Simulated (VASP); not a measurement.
# Si11TeC12 (a cell with a defect) in VASP: settings compared

Aim: see how the results for Si11TeC12 (a cell with a defect) move with the level of theory and the settings. Levels: HSE06, PBEsol. Tasks: single point, relaxation of the atoms.

Program: VASP 6.6.1. These are calculated values, not measurements. Logs are shortened: lines on timing, memory, paths and dates and some standing lists are left out, and cuts for length are marked.

## (1) The cell of the first run

The cell holds a defect, 24 atoms: a = 6.162 Å, b = 6.162 Å, c = 9.242 Å, α = 60.00°, β = 60.00°, γ = 60.00°.

## (2) Single point, HSE06

File POSCAR:

```
Si11TeC12
1.0
    0.0000000000      4.3568530000      4.3568530000
    4.3568530000      0.0000000000      4.3568530000
    6.5352800000      6.5352800000      0.0000000000
Si Te C
11 1 12
Direct
    0.9973350000      0.9991160000      0.0001750000
    0.9972960000      0.9990750000      0.6675950000
    0.9985800000      0.0003580000      0.3317190000
    0.4951470000      0.4969240000      0.9969810000
    0.4966020000      0.4983820000      0.6733950000
    0.0109410000      0.4976850000      0.9937380000
    0.4919010000      0.0075780000      0.3296020000
    0.9922590000      0.4930570000      0.6764640000
    0.4959120000      0.0127180000      0.9937360000
    0.0058000000      0.4936850000      0.3295960000
    0.4912790000      0.9940450000      0.6764640000
    0.5024950000      0.5042800000      0.3313250000
    0.1225790000      0.1243550000      0.0843380000
    0.1220390000      0.1238240000      0.7513360000
    0.6366760000      0.6384550000      0.4241920000
    0.1215280000      0.1233010000      0.4172810000
    0.6361020000      0.6378750000      0.0615170000
    0.6229340000      0.6247230000      0.7522240000
    0.1234390000      0.6248360000      0.0838370000
    0.6244430000      0.1016650000      0.4257660000
    0.1265020000      0.6254960000      0.7470940000
    0.6230640000      0.1252190000      0.0838350000
    0.0998760000      0.6262200000      0.4257640000
    0.6237090000      0.1282860000      0.7471010000
```

File INCAR.step1:

```
SYSTEM = Si11TeC12
PREC     = Accurate       ! precision mode
ENCUT    = 520            ! plane-wave cutoff, eV
EDIFF    = 1E-5           ! SCF threshold, eV
ISMEAR   = -1             ! smearing method
SIGMA    = 0.05           ! smearing width, eV
LREAL    = .FALSE.        ! projectors in reciprocal space
LASPH    = .TRUE.         ! aspherical terms in the spheres
NELM     = 120            ! most SCF steps
ALGO     = Normal         ! electronic algorithm
ISIF     = 2              ! what is computed and relaxed
LWAVE    = .TRUE.         ! write WAVECAR
LCHARG   = .FALSE.        ! write CHGCAR
NBANDS   = 67             ! bands
GGA      = PE             ! functional
NELECT   = 96.0         
ISYM     = 0            
GGA_COMPAT= .FALSE.
```

File INCAR.step2:

```
SYSTEM = Si11TeC12
PREC     = Accurate       ! precision mode
ENCUT    = 520            ! plane-wave cutoff, eV
EDIFF    = 1E-6           ! SCF threshold, eV
ISMEAR   = -1             ! smearing method
SIGMA    = 0.05           ! smearing width, eV
LREAL    = .FALSE.        ! projectors in reciprocal space
LASPH    = .TRUE.         ! aspherical terms in the spheres
NELM     = 120            ! most SCF steps
ALGO     = Normal         ! electronic algorithm
ISIF     = 2              ! what is computed and relaxed
LWAVE    = .FALSE.        ! write WAVECAR
LCHARG   = .FALSE.        ! write CHGCAR
GGA      = PE             ! functional
LHFCALC  = .TRUE.         ! exact exchange
HFSCREEN = 0.2079         ! screening, 1/A
PRECFOCK = Fast         
NBANDS   = 67             ! bands
ISTART   = 1            
NELECT   = 96.0         
ISYM     = 0            
GGA_COMPAT= .FALSE.
```

File KPOINTS:

```
Automatic mesh
0
Gamma
  1 1 1
  0.25 0.25 0.25
```

Potentials or basis: VASP PAW PBE potentials, release 64 (Si, Te, C).

Command:

```console
$ cat potpaw_PBE.64/Si/POTCAR potpaw_PBE.64/Te/POTCAR potpaw_PBE.64/C/POTCAR > POTCAR
$ cp INCAR.step1 INCAR
$ mpirun -np 1 vasp_std > vasp.out
$ cp INCAR.step2 INCAR
$ mpirun -np 1 vasp_std > vasp.out
```

OUTCAR:

```text
SYSTEM = Si11TeC12
   PREC = Accurate
   ENCUT = 520
   EDIFF = 1E-6
   ISMEAR = -1
   LREAL = .FALSE.
   LASPH = .TRUE.
   NELM = 120
   ISIF = 2
   GGA = PE
   LHFCALC = .TRUE.
   HFSCREEN = 0.2079
   PRECFOCK = Fast
   ISTART = 1
   NELECT = 96.0
   ISYM = 0

 ion  position               nearest neighbor table
   1  0.997  0.999  0.000-  14 1.88  22 1.88  19 1.88  13 1.90   8 3.02  11 3.02   3 3.07   2 3.07
                             9 3.08   6 3.08  10 3.08   7 3.08   4 3.08   4 3.08   6 3.08   9 3.09
   2  0.997  0.999  0.668-  21 1.88  24 1.88  14 1.89  16 1.89   9 3.05   6 3.05   8 3.07  11 3.07
                             1 3.07   5 3.08   5 3.08   7 3.09  10 3.09  11 3.09   8 3.09   3 3.10
   3  0.999  0.000  0.332-  13 1.87  16 1.88  20 1.89  23 1.89   7 3.05  10 3.05   1 3.07  12 3.08
                            12 3.08   6 3.09   9 3.09   2 3.10  10 3.11   7 3.11
   4  0.495  0.497  0.997-  18 1.85  22 1.87  19 1.87  17 1.91   5 2.98   9 3.00   6 3.00   8 3.01
                            11 3.01  10 3.04   7 3.04   1 3.08   1 3.08  12 3.14
   5  0.497  0.498  0.673-  24 1.86  21 1.86  18 1.87  15 1.89   6 2.98   9 2.98   4 2.98   8 3.05
                            11 3.05   2 3.08   2 3.08  11 3.11   8 3.11  12 3.13
   6  0.011  0.498  0.994-  21 1.86  13 1.88  19 1.89  17 1.89   5 2.98   9 2.99   4 3.00   8 3.01
                             2 3.05  10 3.08   1 3.08   1 3.08   3 3.09  12 3.13
   7  0.492  0.008  0.330-  22 1.86  16 1.86  15 1.87  20 1.87  10 3.00   4 3.04   3 3.05  12 3.06
                             9 3.08   1 3.08   2 3.09  12 3.10   3 3.11
   8  0.992  0.493  0.676-  14 1.86  18 1.86  21 1.88  23 1.89   6 3.01   4 3.01   1 3.02   5 3.05
                             2 3.07  11 3.07  11 3.09   2 3.09   5 3.11  12 3.17
   9  0.496  0.013  0.994-  24 1.86  13 1.88  22 1.89  17 1.89   5 2.98   6 2.99   4 3.00  11 3.01
                             2 3.05   7 3.08   1 3.08   1 3.09   3 3.09  12 3.13
  10  0.006  0.494  0.330-  19 1.86  16 1.86  15 1.87  23 1.87   7 3.00   4 3.04   3 3.05  12 3.06
                             6 3.08   1 3.08   2 3.09  12 3.10   3 3.11
  11  0.491  0.994  0.676-  14 1.86  18 1.86  24 1.88  20 1.89   9 3.01   4 3.01   1 3.02   5 3.05
                             2 3.07   8 3.07   8 3.09   2 3.09   5 3.11  12 3.17
  12  0.502  0.504  0.331-  20 2.03  23 2.03  17 2.04  15 2.05   7 3.06  10 3.06   3 3.08   3 3.08
                            10 3.10   7 3.10   5 3.13   9 3.13   6 3.13   4 3.14  11 3.17   8 3.17
  13  0.123  0.124  0.084-   3 1.87   6 1.88   9 1.88   1 1.90
  14  0.122  0.124  0.751-   8 1.86  11 1.86   1 1.88   2 1.89
  15  0.637  0.638  0.424-   7 1.87  10 1.87   5 1.89  12 2.05
  16  0.122  0.123  0.417-   7 1.86  10 1.86   3 1.88   2 1.89
  17  0.636  0.638  0.062-   6 1.89   9 1.89   4 1.91  12 2.04
  18  0.623  0.625  0.752-   4 1.85  11 1.86   8 1.86   5 1.87
  19  0.123  0.625  0.084-  10 1.86   4 1.87   1 1.88   6 1.89
  20  0.624  0.102  0.426-   7 1.87   3 1.89  11 1.89  12 2.03
  21  0.127  0.625  0.747-   6 1.86   5 1.86   8 1.88   2 1.88
  22  0.623  0.125  0.084-   7 1.86   4 1.87   1 1.88   9 1.89
  23  0.100  0.626  0.426-  10 1.87   3 1.89   8 1.89  12 2.03
  24  0.624  0.128  0.747-   9 1.86   5 1.86  11 1.88   2 1.88

[... 143 lines left out ...]
   LHFCALC =     T    Hartree Fock is set to
   PRECFOCK=fast      Normal, Fast or Accurate (Low or Medium for compatibility)
   ENCUT4O =  -1.0   cutoff for four orbital integrals eV
   NKREDX  =     1    reduce k-point grid by
   NKREDY  =     1    reduce k-point grid by
   NKREDZ  =     1    reduce k-point grid by
   AEXX    =    0.2500 exact exchange contribution
   HFSCREEN=    0.2079 screening length (either q_TF or 0.3 A-1)
   HFSCREENC=   0.2079 screening length for correlation (either q_TF or 0.3 A-1)
   ENCUTFOCK=  -1.0 apply spherical cutoff to Coloumb kernel
   IVDW    =     0    specifies the selected vdW correction
   LEPSILON=     F    determine dielectric tensor
   LRPA    =     F    only Hartree local field effects (RPA)
 non-spin polarized calculation
  energy-cutoff  :      520.00
  volume of cell :      248.11
 maximum number of plane-waves:      6674
 NGX is ok and might be reduce to    48
  NGX = 24; NGY = 24; NGZ = 36

 number of electron      96.0000002 magnetization

 Free energy of the ion-electron system (eV)
  ---------------------------------------------------
  ext. energy  EPLUGINS =         0.00000000
  ---------------------------------------------------
  free energy    TOTEN  =      -217.99287272 eV

  energy without entropy =     -217.99287272  energy(sigma->0) =     -217.99287272

 E-fermi :   9.0779     XC(G=0):  -9.3891

 val. band max:        7.8465063909   @ k =   0.2500   0.2500   0.2500
 cond. band min:      10.9146742983   @ k =   0.2500   0.2500   0.2500
 fundamental gap:      3.0681679075
 Fermi energy:         9.0778814228

 k-point     1 :       0.2500    0.2500    0.2500
  band No.  band energies     occupation
      1      -9.6684      2.00000
      2      -7.4259      2.00000
      3      -6.7360      2.00000
      4      -6.3544      2.00000
      5      -5.6195      2.00000
      6      -5.5938      2.00000
[... 52 lines left out ...]
     59      14.7771      0.00000
     60      14.8869      0.00000
 [bands above 60 left out]

------------------------ aborting loop because EDIFF is reached ----------------------------------------

  FORCE on cell =-STRESS in cart. coord.  units (eV):
  Direction    XX          YY          ZZ          XY          YZ          ZX
  --------------------------------------------------------------------------------------
  -------------------------------------------------------------------------------------
  Total      -10.3238867    -10.3238924    -20.2881817    -14.4091356      2.1672615      2.1676014
  in kB      -66.6674438    -66.6674802   -131.0127914    -93.0483125     13.9952899     13.9974847
  external PRESSURE =     -88.1159051 kB  Pullay stress =       0.0000000 kB

 VOLUME and BASIS-vectors are now :
 -----------------------------------------------------------------------------
  energy-cutoff  :      520.00
  volume of cell :      248.11
      direct lattice vectors                 reciprocal lattice vectors
     0.000000000  4.356853000  4.356853000    -0.114761733  0.114761733  0.114761733
     4.356853000  0.000000000  4.356853000     0.114761733 -0.114761733  0.114761733
     6.535280000  6.535280000  0.000000000     0.076507816  0.076507816 -0.076507816

 POSITION                                       TOTAL-FORCE (eV/Angst)
 -----------------------------------------------------------------------------------
      4.35415      4.34639      8.69824        -0.006167     -0.005626     -0.005021
      8.71574      8.70799      8.69789         0.004848      0.004382     -0.017133
      2.16944      6.51854      4.35223         0.015055      0.014855     -0.050559
      8.68057      8.67283      4.32231        -0.023629     -0.023793      0.064151
      6.57220      6.56445      4.33500         0.001057      0.000442      0.030040
      8.66270      6.54202      2.21601         0.008617     -0.038521     -0.005832
[... 16 lines left out ...]
      5.51084      3.21763      3.16349        -0.061475      0.024258      0.148829
      5.44144      7.59992      3.27633         0.024277     -0.011735      0.003046
 -----------------------------------------------------------------------------------
    total drift:                               -0.000025      0.000178      0.000481

  FREE ENERGIE OF THE ION-ELECTRON SYSTEM (eV)
  ---------------------------------------------------
  free  energy   TOTEN  =      -217.9928727200 eV

  energy  without entropy=     -217.9928727200  energy(sigma->0) =     -217.99287272
```

Run time: 1.7 min. Hardware: 1 thread of AMD EPYC 9R45 (Zen 5), shared host; peak memory 0.53 GiB.

What came out:

```yaml
Free_energy: -217.9929 eV
Largest_force: 0.207 eV/Å
```

Forces on the atoms (eV/Å):
```
Si  -0.006 -0.006 -0.005
Si   0.005  0.004 -0.017
Si   0.015  0.015 -0.051
Si  -0.024 -0.024  0.064
Si   0.001  0.000  0.030
Si   0.009 -0.039 -0.006
Si  -0.005  0.074 -0.018
Si   0.017 -0.018 -0.011
Si  -0.038  0.009 -0.006
Si   0.073 -0.005 -0.019
Si  -0.018  0.017 -0.011
Te   0.052  0.052 -0.073
C    0.005  0.005  0.002
C    0.005  0.006  0.006
C   -0.132 -0.132 -0.091
C   -0.023 -0.024  0.026
C    0.058  0.058 -0.072
C    0.017  0.018 -0.053
C   -0.009  0.021  0.002
C    0.024 -0.062  0.148
C   -0.012  0.026  0.002
C    0.022 -0.009  0.001
C   -0.061  0.024  0.149
C    0.024 -0.012  0.003
```

Caveat: the k points lie up to 1.25 Å⁻¹ apart, too coarse for converged energies, forces and pressures; the cell carries a net charge on a neutralising background, which shifts energy and pressure; the cell is charged against a uniform background, so pressure and absolute levels hang on convention; the PAW data sets were made with another functional, which shifts forces and pressure a little; spin-orbit coupling is left out, which moves the levels of the heavy elements.

## (3) Relaxation of the atoms, PBEsol

File INCAR:

```
SYSTEM = Si11TeC12
PREC = Accurate ; ENCUT = 520
EDIFF = 1E-7 ; ISMEAR = -1
SIGMA = 0.05 ; LREAL = .FALSE.
LASPH = .TRUE. ; NELM = 120
ALGO = Normal ; ISIF = 2
LWAVE = .FALSE. ; LCHARG = .FALSE.
GGA = PS ; IBRION = 2
NSW = 100 ; EDIFFG = -0.03
NELECT = 96.0 ; ISYM = 0
GGA_COMPAT = .FALSE. ; NELMIN = 4
```

KPOINTS is that of step 2.

File POSCAR:

```
Si11TeC12
1.0
    0.0000000000      4.3568530000      4.3568530000
    4.3568530000      0.0000000000      4.3568530000
    6.5352800000      6.5352800000      0.0000000000
Si Te C
11 1 12
Direct
    0.9972840000      0.0044650000      0.9996920000
    0.9992480000      0.9993370000      0.6667190000
    0.9986010000      0.9997360000      0.3333060000
    0.4953680000      0.4931740000      0.0032610000
    0.5006130000      0.4898680000      0.6683230000
    0.9957680000      0.4951550000      0.0041220000
    0.4921640000      0.0024990000      0.3341240000
    0.9994100000      0.4950500000      0.6694230000
    0.4983060000      0.0021540000      0.9974900000
    0.0016720000      0.4992290000      0.3327700000
    0.5063300000      0.0010950000      0.6629350000
    0.4973870000      0.5026230000      0.3308000000
    0.1330870000      0.1224100000      0.0828620000
    0.1228320000      0.1276990000      0.7508910000
    0.6189960000      0.6313550000      0.4173660000
    0.1266290000      0.1241600000      0.4128250000
    0.6141550000      0.6253920000      0.0891750000
    0.6229780000      0.6268380000      0.7529020000
    0.1255630000      0.6217150000      0.0845880000
    0.6174510000      0.1300350000      0.4182890000
    0.1244720000      0.6262230000      0.7465290000
    0.6224430000      0.1282810000      0.0793490000
    0.1260400000      0.6236470000      0.4185390000
    0.6216410000      0.1290190000      0.7488000000
```

Potentials or basis: VASP PAW PBE potentials, release 64 (Si, Te, C).

Command:

```console
$ cat potpaw_PBE.64/Si/POTCAR potpaw_PBE.64/Te/POTCAR potpaw_PBE.64/C/POTCAR > POTCAR
$ mpirun -np 1 vasp_std > vasp.out
```

It took 3.9 min on 1 thread of AMD EPYC 9R45 (Zen 5), shared host; peak memory 0.39 GiB.

It converged, with:

```yaml
Free_energy: -199.3195 eV
Energy_gained_by_relaxing: 90.5 meV/atom
Ionic_steps: 16
Largest_force_after_relaxing: 0.014 eV/Å
```

Forces in eV/Å, atoms in the order of the input:
```
Si  -0.005 -0.006  0.004
Si   0.010 -0.001 -0.002
Si  -0.001  0.008 -0.004
Si   0.002 -0.002 -0.012
Si   0.004 -0.003 -0.008
Si  -0.002  0.001  0.002
Si  -0.010 -0.004  0.009
Si  -0.005  0.004  0.002
Si   0.004  0.001  0.005
Si  -0.001 -0.007  0.008
Si   0.011 -0.004 -0.001
Te  -0.002  0.000 -0.013
C    0.002  0.002 -0.006
C   -0.001  0.001  0.008
C    0.004  0.004 -0.003
C   -0.012 -0.008  0.001
C    0.005 -0.001  0.004
C    0.006  0.010  0.003
C    0.000  0.011 -0.006
C    0.006  0.005  0.008
C   -0.011 -0.005 -0.007
C    0.006 -0.007 -0.001
C   -0.003  0.002  0.011
C   -0.006  0.000 -0.004
```

The path:
```
step  energy change (eV)  largest force (eV/Å)  pressure (GPa)
   1              0.0000                6.5380           -3.87
   2             -1.3797                2.6993           -5.82
   3             -2.0150                1.6365           -6.46
   4             -2.0988                1.3402           -6.51
   5             -2.1372                0.4181           -6.57
   6             -2.1574                0.2286           -6.60
   7             -2.1575                0.2373           -6.60
   8             -2.1662                0.1428           -6.62
   9             -2.1667                0.1747           -6.63
  10             -2.1705                0.0735           -6.64
  11             -2.1706                0.0879           -6.64
  12             -2.1721                0.0482           -6.65
  13             -2.1721                0.0526           -6.65
  14             -2.1728                0.0341           -6.65
  15             -2.1728                0.0410           -6.65
  16             -2.1730                0.0141           -6.65
```

Final structure:
```cif
data_structure
_symmetry_space_group_name_H-M 'P 1'
_symmetry_Int_Tables_number 1
_cell_length_a 6.1615
_cell_length_b 6.1615
_cell_length_c 9.2423
_cell_angle_alpha 60.000
_cell_angle_beta 60.000
_cell_angle_gamma 60.000
_cell_volume 248.11
loop_
_atom_site_label
_atom_site_type_symbol
_atom_site_fract_x
_atom_site_fract_y
_atom_site_fract_z
_atom_site_occupancy
Si1 Si 0.99731 0.99901 0.00032 1
Si2 Si 0.99730 0.99899 0.66766 1
Si3 Si 0.99832 0.00033 0.33182 1
Si4 Si 0.49529 0.49689 0.99688 1
Si5 Si 0.49677 0.49844 0.67324 1
Si6 Si 0.01108 0.49766 0.99370 1
Si7 Si 0.49167 0.00765 0.32969 1
Si8 Si 0.99224 0.49303 0.67654 1
Si9 Si 0.49597 0.01271 0.99364 1
Si10 Si 0.00581 0.49357 0.32968 1
Si11 Si 0.49127 0.99401 0.67644 1
Te1 Te 0.50260 0.50461 0.33116 1
C1 C 0.12263 0.12432 0.08439 1
C2 C 0.12194 0.12373 0.75147 1
C3 C 0.63694 0.63880 0.42420 1
C4 C 0.12134 0.12325 0.41744 1
C5 C 0.63645 0.63805 0.06098 1
C6 C 0.62296 0.62474 0.75214 1
C7 C 0.12350 0.62480 0.08386 1
C8 C 0.62429 0.10135 0.42588 1
C9 C 0.12666 0.62550 0.74707 1
C10 C 0.62307 0.12509 0.08389 1
C11 C 0.09931 0.62627 0.42599 1
C12 C 0.62372 0.12838 0.74699 1
```

Levels at points of the mesh, in eV from the Fermi level:
```
           k point  band 45  band 46  band 47  band 48  band 49  band 50  band 51  band 52
(0.25, 0.25, 0.25)    -1.94    -1.62    -1.10    -0.95     0.95     2.20     2.33     2.47
```

Caveat: the k points lie up to 1.25 Å⁻¹ apart, too coarse for converged energies, forces and pressures; the cell carries a net charge on a neutralising background, which shifts energy and pressure; the cell is charged against a uniform background, so pressure and absolute levels hang on convention; the PAW data sets were made with another functional, which shifts forces and pressure a little; spin-orbit coupling is left out, which moves the levels of the heavy elements.
